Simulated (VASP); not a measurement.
OSZICAR of a VASP run on NbC (rock salt):

### OSZICAR
```
       N       E                     dE             d eps       ncg     rms          rms(c)
DAV:   1     0.155795154288E+03    0.15580E+03   -0.95366E+03  1728   0.148E+03
DAV:   2    -0.140778510594E+02   -0.16987E+03   -0.16237E+03  1996   0.507E+02
DAV:   3    -0.236107281286E+02   -0.95329E+01   -0.89373E+01  2464   0.957E+01
DAV:   4    -0.242928271859E+02   -0.68210E+00   -0.68003E+00  2772   0.259E+01
DAV:   5    -0.243180143384E+02   -0.25187E-01   -0.22890E-01  2568   0.388E+00    0.124E+01
DAV:   6    -0.206769040813E+02    0.36411E+01   -0.20681E+01  2688   0.386E+01    0.393E+00
DAV:   7    -0.204939393391E+02    0.18296E+00   -0.10096E+00  2580   0.103E+01    0.213E+00
DAV:   8    -0.204872144452E+02    0.67249E-02   -0.13191E-01  2552   0.422E+00    0.658E-01
DAV:   9    -0.204848248697E+02    0.23896E-02   -0.19089E-02  2572   0.140E+00    0.319E-01
DAV:  10    -0.204851655611E+02   -0.34069E-03   -0.11472E-03  2488   0.444E-01    0.835E-02
DAV:  11    -0.204851295694E+02    0.35992E-04   -0.29979E-04  2428   0.142E-01    0.211E-02
DAV:  12    -0.204851308027E+02   -0.12333E-05   -0.19886E-05  2688   0.474E-02    0.624E-03
DAV:  13    -0.204851304862E+02    0.31649E-06   -0.87914E-07  1600   0.124E-02
   1 F= -.20485130E+02 E0= -.20484638E+02  d E =-.147774E-02
```

Which electronic solver shows in the log?

It is blocked Davidson (ALGO = Normal, or the opening steps of other solvers). The INCAR had ALGO = Normal.

Can the final energy be trusted as converged?

Self-consistency was reached. It stopped with EDIFF = 1E-6, NELM = 100 (PBE GGA, plane waves, VASP's PBE PAW potentials (set 64)).

The compound is NbC in the rock salt structure. The cell was not relaxed at this level. The run is one of a series of settings (ENCUT = 550 against the base run), some of them coarse on purpose. The electron count is odd and the run is not spin-polarised, which forces a metal.
